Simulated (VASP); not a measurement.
Calculation: LDA (Ceperley-Alder, Perdew-Zunger), VASP's LDA PAW potentials (set 64) (plane waves; VASP).

Input for VASP

**POSCAR**
```
V
1
   -1.4335657500     1.4335657500     1.4335657500
    1.4335657500    -1.4335657500     1.4335657500
    1.4335657500     1.4335657500    -1.4335657500
V
1
Direct
  0.0000000000   0.0000000000   0.0000000000
```

INCAR:
```
SYSTEM  =  V
PREC  =  Accurate; ENCUT  =  520; LREAL  =  .FALSE.
LASPH  =  .TRUE.
EDIFF  =  1E-7; NELM  =  100; ALGO  =  Normal
LMAXMIX  =  4
ISMEAR  =  1; SIGMA  =  0.1
ISIF  =  2
LWAVE  =  .FALSE.; LCHARG  =  .FALSE.
```

KPOINTS:
```
Automatic mesh
0
Gamma
17 17 17
0 0 0
```

POTCAR, in this order: V_sv (LDA.64 set). Program: vasp_std.

Output of the run:

File OSZICAR:
```
       N       E                     dE             d eps       ncg     rms          rms(c)
DAV:   1     0.828347662748E+02    0.82835E+02   -0.73362E+03  3300   0.145E+03
DAV:   2    -0.974228304225E+01   -0.92577E+02   -0.90673E+02  3394   0.370E+02
DAV:   3    -0.111002815169E+02   -0.13580E+01   -0.13293E+01  3426   0.529E+01
DAV:   4    -0.111081713308E+02   -0.78898E-02   -0.78675E-02  3332   0.428E+00
DAV:   5    -0.111082681578E+02   -0.96827E-04   -0.96826E-04  3424   0.462E-01    0.225E+01
DAV:   6    -0.995353988200E+01    0.11547E+01   -0.41254E+00  3316   0.316E+01    0.388E+00
DAV:   7    -0.992149911288E+01    0.32041E-01   -0.41634E-02  3340   0.253E+00    0.153E+00
DAV:   8    -0.991180195203E+01    0.96972E-02   -0.90899E-03  3308   0.176E+00    0.105E-01
DAV:   9    -0.991177184568E+01    0.30106E-04   -0.23605E-04  3322   0.276E-01    0.392E-02
DAV:  10    -0.991178388964E+01   -0.12044E-04   -0.11075E-05  3326   0.473E-02    0.208E-03
DAV:  11    -0.991178386535E+01    0.24290E-07   -0.12987E-07  1854   0.560E-03
   1 F= -.99117839E+01 E0= -.99115271E+01  d E =-.770412E-03
```

File OUTCAR:
```
------------------------ aborting loop because EDIFF is reached ----------------------------------------
  FORCE on cell =-STRESS in cart. coord.  units (eV):
  Direction    XX          YY          ZZ          XY          YZ          ZX
  --------------------------------------------------------------------------------------
  Total        1.0937439      1.0937439      1.0937439      0.0000000      0.0000000     -0.0000000
  in kB      148.7008310    148.7008310    148.7008310      0.0000000      0.0000000     -0.0000000
  external PRESSURE =     148.7008310 kB  Pullay stress =       0.0000000 kB
  volume of cell :       11.78
      direct lattice vectors                 reciprocal lattice vectors
    -1.433565750  1.433565750  1.433565750     0.000000000  0.348780654  0.348780654
     1.433565750 -1.433565750  1.433565750     0.348780654  0.000000000  0.348780654
     1.433565750  1.433565750 -1.433565750     0.348780654  0.348780654  0.000000000
 POSITION                                       TOTAL-FORCE (eV/Angst)
 -----------------------------------------------------------------------------------
      0.00000      0.00000      0.00000        -0.000000     -0.000000     -0.000000
 -----------------------------------------------------------------------------------
    total drift:                                0.000000      0.000000      0.000000
  FREE ENERGIE OF THE ION-ELECTRON SYSTEM (eV)
  ---------------------------------------------------
  free  energy   TOTEN  =        -9.9117838653 eV

  energy  without entropy=       -9.9110134536  energy(sigma->0) =       -9.91152706
```
(Selected blocks of OUTCAR.)

The compound is V in the bcc structure. This cell is one point of a volume scan, at 0.94 of the reference volume. The run is not spin-polarised, so no magnetic state was tried.
